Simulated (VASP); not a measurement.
# Sr7CaTi8O24 (P1) in VASP: settings compared, part 2 of 2

VASP 6.6.1. The steps go on from the part before.

**3. Single point, PBEsol**

The input, INCAR:

```
SYSTEM = Sr7CaTi8O24
PREC     = Accurate       ! precision mode
ENCUT    = 520            ! plane-wave cutoff, eV
EDIFF    = 1E-6           ! SCF threshold, eV
ISMEAR   = -1             ! smearing method
SIGMA    = 0.05           ! smearing width, eV
LREAL    = Auto         
LASPH    = .True.         ! aspherical terms in the spheres
NELM     = 100            ! most SCF steps
ALGO     = Normal         ! electronic algorithm
ISIF     = 2              ! what is computed and relaxed
LWAVE    = .False.        ! write WAVECAR
LCHARG   = .False.        ! write CHGCAR
GGA      = PS             ! functional
ISYM     = 0            
NBANDS   = 186            ! bands
```

The input, KPOINTS:

```
Automatic mesh
0
Gamma
  1 1 1
  0.25 0.25 0.25
```

The input, POSCAR:

```
Sr7CaTi8O24
1.0
    7.7721361224      0.0000000000      0.0000000000
    0.0000000000      7.7721361224      0.0000000000
    0.0000000000      0.0000000000      7.7721361224
Sr Ca Ti O
7 1 8 24
Direct
    0.0032100000      0.0031740000      0.0065130000
    0.0022020000      0.5050150000      0.0040760000
    0.0029470000      0.5063180000      0.5033120000
    0.5040050000      0.0024310000      0.0054030000
    0.5059820000      0.0033390000      0.5035880000
    0.5040920000      0.5047250000      0.0044860000
    0.5045150000      0.5041870000      0.5026240000
    0.0153550000      0.0153640000      0.5154840000
    0.2543450000      0.2542100000      0.2561060000
    0.2549860000      0.2552740000      0.7554920000
    0.2528410000      0.7568800000      0.2560530000
    0.2537870000      0.7559800000      0.7549010000
    0.7554580000      0.2532830000      0.2570450000
    0.7556590000      0.2546820000      0.7543440000
    0.7554060000      0.7558370000      0.2560500000
    0.7565900000      0.7559570000      0.7533170000
    0.2267880000      0.2646940000      0.9972010000
    0.2628390000      0.2250350000      0.4977500000
    0.2609790000      0.7305190000      0.9965570000
    0.2254480000      0.7713660000      0.4971670000
    0.7665170000      0.2303780000      0.9964310000
    0.7264980000      0.2629320000      0.4971170000
    0.7317440000      0.7633280000      0.9956580000
    0.7602240000      0.7292710000      0.4964810000
    0.9968660000      0.2244430000      0.2719000000
    0.9975810000      0.2632490000      0.7243620000
    0.9963940000      0.7613730000      0.2304790000
    0.9971610000      0.7265060000      0.7620360000
    0.4962620000      0.2618920000      0.2297560000
    0.4970710000      0.2266150000      0.7650370000
    0.4955840000      0.7308330000      0.2623720000
    0.4964840000      0.7668460000      0.7314400000
    0.2627960000      0.9972670000      0.2273650000
    0.2238970000      0.9977980000      0.7622570000
    0.2302830000      0.4966220000      0.2661170000
    0.2652890000      0.4972290000      0.7276730000
    0.7291140000      0.9965040000      0.2610400000
    0.7721470000      0.9970020000      0.7242470000
    0.7631880000      0.4956530000      0.2308270000
    0.7295790000      0.4964280000      0.7618060000
```

Potentials or basis: VASP PAW PBE potentials, release 64 (Sr_sv, Ca_sv, Ti_sv, O).

Run with:

```
cat potpaw_PBE.64/Sr_sv/POTCAR potpaw_PBE.64/Ca_sv/POTCAR potpaw_PBE.64/Ti_sv/POTCAR potpaw_PBE.64/O/POTCAR > POTCAR
mpirun -np 1 vasp_std > vasp.out
```

OUTCAR:

```text
SYSTEM = Sr7CaTi8O24
   PREC = Accurate
   ENCUT = 520
   EDIFF = 1E-6
   ISMEAR = -1
   LREAL = Auto
   LASPH = .True.
   NELM = 100
   ISIF = 2
   GGA = PS
   ISYM = 0

 ion  position               nearest neighbor table
   1  0.003  0.003  0.007-  21 2.55  34 2.56  27 2.56  33 2.65  17 2.68  25 2.69  23 2.82  38 2.84
                            28 2.87  37 2.91  19 2.92  26 2.98  15 3.34  11 3.35  16 3.35  13 3.36
   2  0.002  0.505  0.004-  28 2.55  17 2.56  39 2.56  27 2.66  19 2.67  35 2.70  21 2.81  40 2.84
                            26 2.87  23 2.91  36 2.97  25 3.01  14 3.35  16 3.35  15 3.36  10 3.37
   3  0.003  0.506  0.503-  26 2.55  35 2.55  24 2.56  28 2.64  36 2.68  20 2.69  39 2.82  25 2.83
                            22 2.86  27 2.90  40 2.93  18 2.98  15 3.34  16 3.35  13 3.35  11 3.36
   4  0.504  0.002  0.005-  33 2.55  30 2.56  23 2.57  37 2.65  29 2.67  21 2.70  32 2.81  19 2.84
                            34 2.88  31 2.91  17 2.97  38 3.02  12 3.35  11 3.35  15 3.36  16 3.37
   5  0.506  0.003  0.504-  32 2.55  18 2.56  37 2.56  22 2.65  30 2.67  38 2.69  20 2.83  31 2.83
                            33 2.86  24 2.91  29 2.93  34 2.97  15 3.34  13 3.35  11 3.35  16 3.36
   6  0.504  0.505  0.004-  29 2.58  40 2.58  19 2.58  31 2.67  39 2.67  23 2.68  36 2.84  17 2.85
                            30 2.85  32 2.94  35 2.94  21 2.95  10 3.35  12 3.37  14 3.37   9 3.37
   7  0.505  0.504  0.503-  22 2.55  36 2.55  31 2.57  24 2.65  40 2.67  32 2.71  35 2.82  29 2.84
                            18 2.87  39 2.92  30 2.97  20 3.00   9 3.35  13 3.35  15 3.36  11 3.37
   8  0.015  0.015  0.515-  38 2.50  25 2.50  20 2.51  34 2.51  26 2.52  18 2.52   5 3.82   3 3.82
                             1 3.82   1 3.96   3 3.96   5 3.96
   9  0.254  0.254  0.256-  29 1.89  18 1.89  35 1.89  33 2.01  25 2.02  17 2.03   7 3.35   5 3.37
                             3 3.37   1 3.37   6 3.37   4 3.38   2 3.39
  10  0.255  0.255  0.755-  17 1.89  36 1.89  30 1.90  26 2.02  34 2.02  18 2.02   6 3.35   2 3.37
                             7 3.37   4 3.37   5 3.39   1 3.39   3 3.39
  11  0.253  0.757  0.256-  33 1.88  20 1.89  31 1.90  27 2.00  19 2.03  35 2.03   1 3.35   5 3.35
                             4 3.35   3 3.36   7 3.37   2 3.39   6 3.39
  12  0.254  0.756  0.755-  19 1.89  34 1.89  32 1.90  28 2.01  20 2.02  36 2.02   4 3.35   1 3.36
                             5 3.37   6 3.37   2 3.37   3 3.37   7 3.39
  13  0.755  0.253  0.257-  22 1.88  25 1.89  39 1.90  37 2.01  29 2.03  21 2.04   5 3.35   3 3.35
                             7 3.35   1 3.36   2 3.37   4 3.38   6 3.39
  14  0.756  0.255  0.754-  40 1.89  21 1.89  26 1.90  22 2.01  38 2.02  30 2.02   2 3.35   3 3.37
                             1 3.37   6 3.37   5 3.37   7 3.38   4 3.39
  15  0.755  0.756  0.256-  24 1.88  37 1.88  27 1.88  31 2.03  39 2.03  23 2.03   3 3.34   5 3.34
                             1 3.34   4 3.36   7 3.36   2 3.36   6 3.38
  16  0.757  0.756  0.753-  28 1.88  38 1.89  23 1.89  24 2.01  40 2.03  32 2.03   3 3.35   1 3.35
                             2 3.35   5 3.36   4 3.37   7 3.39   6 3.39
  17  0.227  0.265  0.997-  10 1.89   9 2.03   2 2.56   1 2.68   6 2.85   4 2.97
[... 9 lines left out ...]
  27  0.996  0.761  0.230-  15 1.88  11 2.00   1 2.56   2 2.66   3 2.90
  28  0.997  0.727  0.762-  16 1.88  12 2.01   2 2.55   3 2.64   1 2.87
  29  0.496  0.262  0.230-   9 1.89  13 2.03   6 2.58   4 2.67   7 2.84   5 2.93
  30  0.497  0.227  0.765-  10 1.90  14 2.02   4 2.56   5 2.67   6 2.85   7 2.97
  31  0.496  0.731  0.262-  11 1.90  15 2.03   7 2.57   6 2.67   5 2.83   4 2.91
  32  0.496  0.767  0.731-  12 1.90  16 2.03   5 2.55   7 2.71   4 2.81   6 2.94
  33  0.263  0.997  0.227-  11 1.88   9 2.01   4 2.55   1 2.65   5 2.86
  34  0.224  0.998  0.762-  12 1.89  10 2.02   8 2.51   1 2.56   4 2.88   5 2.97
  35  0.230  0.497  0.266-   9 1.89  11 2.03   3 2.55   2 2.70   7 2.82   6 2.94
  36  0.265  0.497  0.728-  10 1.89  12 2.02   7 2.55   3 2.68   6 2.84   2 2.97
  37  0.729  0.997  0.261-  15 1.88  13 2.01   5 2.56   4 2.65   1 2.91
  38  0.772  0.997  0.724-  16 1.89  14 2.02   8 2.50   5 2.69   1 2.84   4 3.02
  39  0.763  0.496  0.231-  13 1.90  15 2.03   2 2.56   6 2.67   3 2.82   7 2.92
  40  0.730  0.496  0.762-  14 1.89  16 2.03   6 2.58   7 2.67   2 2.84   3 2.93

IMPORTANT INFORMATION: All symmetrisations will be switched off!
NOSYMM: (Re-)initialisation of all symmetry stuff for point group C_1.

[... 148 lines left out ...]
   NELM   =    100;   NELMIN=  2; NELMDL= -5     # of ELM steps
   EDIFF  = 0.1E-05   stopping-criterion for ELM
   LREAL  =      T    real-space projection
   EDIFFG = 0.1E-04   stopping-criterion for IOM
   NSW    =      0    number of steps for IOM
   IBRION =     -1    ionic relax: 0-MD 1-quasi-New 2-CG
   NFREE  =      0    steps in history (QN), initial steepest desc. (CG)
   ISIF   =      2    stress and relaxation
   ISYM   =      0    0-nonsym 1-usesym 2-fastsym
   POTIM  = 0.5000    time-step for ionic-motion
   TEBEG  =    0.0;   TEEND  =   0.0 temperature during run
   PSTRESS=    0.0 pullay stress
   NELECT =     320.0000    total number of electrons
   NUPDOWN=      -1.0000    fix difference up-down
   EMIN   =  10.00;   EMAX   =-10.00  energy-range for DOS
   EFERMI =   0.00;   METHOD = LEGACY
   ISMEAR =    -1;   SIGMA  =   0.05  broadening in eV -4-tet -1-fermi 0-gaus
   EFERMI_NEDOS =   21; number of points for ismear=-14 and -15
   IALGO  =     38    algorithm
   IMIX   =      4    mixing-type and parameters
     AMIX     =   0.40;   BMIX     =  1.00
     AMIX_MAG =   1.60;   BMIX_MAG =  1.00
  volume/ion in A,a.u.               =      11.74        79.21
  Fermi-wavevector in a.u.,A,eV,Ry     =   1.440736  2.722596 28.241890  2.075720
  Thomas-Fermi vector in A             =   2.559447
   LORBIT       =      0    0 simple, 1 ext, 2 COOP (PROOUT), +10 PAW based schemes
   GGA     = PS    functional components
   LHFCALC =     F    Hartree Fock is set to
   AEXX    =    0.0000 exact exchange contribution
   IVDW    =     0    specifies the selected vdW correction
   LEPSILON=     F    determine dielectric tensor
   LRPA    =     F    only Hartree local field effects (RPA)
 non-spin polarized calculation
  energy-cutoff  :      520.00
  volume of cell :      469.48
 maximum number of plane-waves:     12671
 NGX is ok and might be reduce to    60
   NGX = 29   NGY = 29   NGZ = 29

 number of electron     319.9999925 magnetization

 Free energy of the ion-electron system (eV)
  ---------------------------------------------------
  ext. energy  EPLUGINS =         0.00000000
  ---------------------------------------------------
  free energy    TOTEN  =      -336.28349912 eV

  energy without entropy =     -336.28349912  energy(sigma->0) =     -336.28349912

 E-fermi :   4.9799     XC(G=0): -11.5754

 val. band max:        3.7248358459   @ k =   0.2500  -0.2500   0.2500
 cond. band min:       6.5399670138   @ k =  -0.2500  -0.2500   0.2500
 fundamental gap:      2.8151311680
 Fermi energy:         4.9799367769

 k-point     1 :       0.2500    0.2500    0.2500
  band No.  band energies     occupation
      1     -52.0586      2.00000
      2     -52.0492      2.00000
      3     -52.0480      2.00000
      4     -52.0472      2.00000
      5     -52.0351      2.00000
      6     -52.0342      2.00000
[... 689 lines left out ...]
    171       7.6570      0.00000
    172       7.6725      0.00000
 [bands above 172 left out]

------------------------ aborting loop because EDIFF is reached ----------------------------------------

  FORCE on cell =-STRESS in cart. coord.  units (eV):
  Direction    XX          YY          ZZ          XY          YZ          ZX
  --------------------------------------------------------------------------------------
  -------------------------------------------------------------------------------------
  Total        2.1527353      2.2380100      2.4796505     -0.3691803     -0.3639486     -0.3734642
  in kB        7.3464923      7.6375032      8.4621331     -1.2598763     -1.2420225     -1.2744957
  external PRESSURE =       7.8153762 kB  Pullay stress =       0.0000000 kB

 VOLUME and BASIS-vectors are now :
 -----------------------------------------------------------------------------
  energy-cutoff  :      520.00
  volume of cell :      469.48
      direct lattice vectors                 reciprocal lattice vectors
     7.772136122  0.000000000  0.000000000     0.128664756  0.000000000  0.000000000
     0.000000000  7.772136122  0.000000000     0.000000000  0.128664756  0.000000000
     0.000000000  0.000000000  7.772136122     0.000000000  0.000000000  0.128664756

 POSITION                                       TOTAL-FORCE (eV/Angst)
 -----------------------------------------------------------------------------------
      0.02495      0.02467      0.05062        -0.017422     -0.013837     -0.017686
      0.01711      3.92505      0.03168        -0.016377     -0.010555     -0.016792
      0.02290      3.93517      3.91181        -0.012402     -0.019970     -0.016303
      3.91720      0.01889      0.04199        -0.020300     -0.014920     -0.015484
      3.93256      0.02595      3.91395        -0.018179     -0.014671     -0.017544
      3.91787      3.92279      0.03487        -0.013714     -0.016282     -0.012720
[... 32 lines left out ...]
      5.93160      3.85228      1.79402         0.013765      0.057424      0.028309
      5.67039      3.85831      5.92086         0.033954      0.052962      0.015940
 -----------------------------------------------------------------------------------
    total drift:                                0.046458      0.038084      0.028413

  FREE ENERGIE OF THE ION-ELECTRON SYSTEM (eV)
  ---------------------------------------------------
  free  energy   TOTEN  =      -336.2834991199 eV

  energy  without entropy=     -336.2834991198  energy(sigma->0) =     -336.28349912
```

Run time: 19 min. Hardware: 1 thread of Oxide Virtual Turin-like, shared host; peak memory 0.59 GiB.

Results:

* Free energy: -336.2835 eV
* Pressure: 0.8 GPa
* Largest force: 0.156 eV/Å
* Band gap on the k mesh: 2.82 eV

Forces in eV/Å, atoms in the order of the input:
```
Sr  -0.017 -0.014 -0.018
Sr  -0.016 -0.011 -0.017
Sr  -0.012 -0.020 -0.016
Sr  -0.020 -0.015 -0.015
Sr  -0.018 -0.015 -0.018
Sr  -0.014 -0.016 -0.013
Sr  -0.010 -0.014 -0.018
Ca  -0.022 -0.019 -0.023
Ti  -0.080 -0.083 -0.105
Ti  -0.071 -0.078 -0.090
Ti  -0.077 -0.089 -0.087
Ti  -0.068 -0.096 -0.091
Ti  -0.070 -0.090 -0.097
Ti  -0.094 -0.083 -0.083
Ti  -0.085 -0.088 -0.094
Ti  -0.084 -0.084 -0.091
O    0.031  0.014  0.060
O    0.008  0.033  0.061
O    0.009  0.032  0.054
O    0.016  0.025  0.054
O    0.004  0.040  0.054
O    0.036  0.015  0.060
O    0.026  0.013  0.059
O    0.010  0.045  0.070
O    0.048  0.019  0.029
O    0.056  0.006  0.034
O    0.059  0.011  0.037
O    0.048  0.037  0.019
O    0.053  0.016  0.037
O    0.053  0.034  0.019
O    0.055  0.028  0.018
O    0.045  0.009  0.033
O    0.011  0.053  0.037
O    0.032  0.058  0.017
O    0.034  0.045  0.011
O    0.012  0.056  0.033
O    0.043  0.062  0.020
O    0.026  0.053  0.019
O    0.014  0.057  0.028
O    0.034  0.053  0.016
```

Levels at points of the mesh, in eV from the valence-band top:
| k point | band 156 | band 157 | band 158 | band 159 | band 160 | band 161 | band 162 | band 163 | band 164 | band 165 |
| --- | --- | --- | --- | --- | --- | --- | --- | --- | --- | --- |
| (0.25, 0.25, 0.25) | -0.17 | -0.04 | -0.02 | -0.02 | -0.02 | 2.95 | 2.97 | 2.99 | 3.03 | 3.04 |

Caveat: the PAW data sets were made with another functional, which shifts forces and pressure a little; a shifted mesh leaves out Γ, where band edges can lie. A k mesh can miss the band edges.
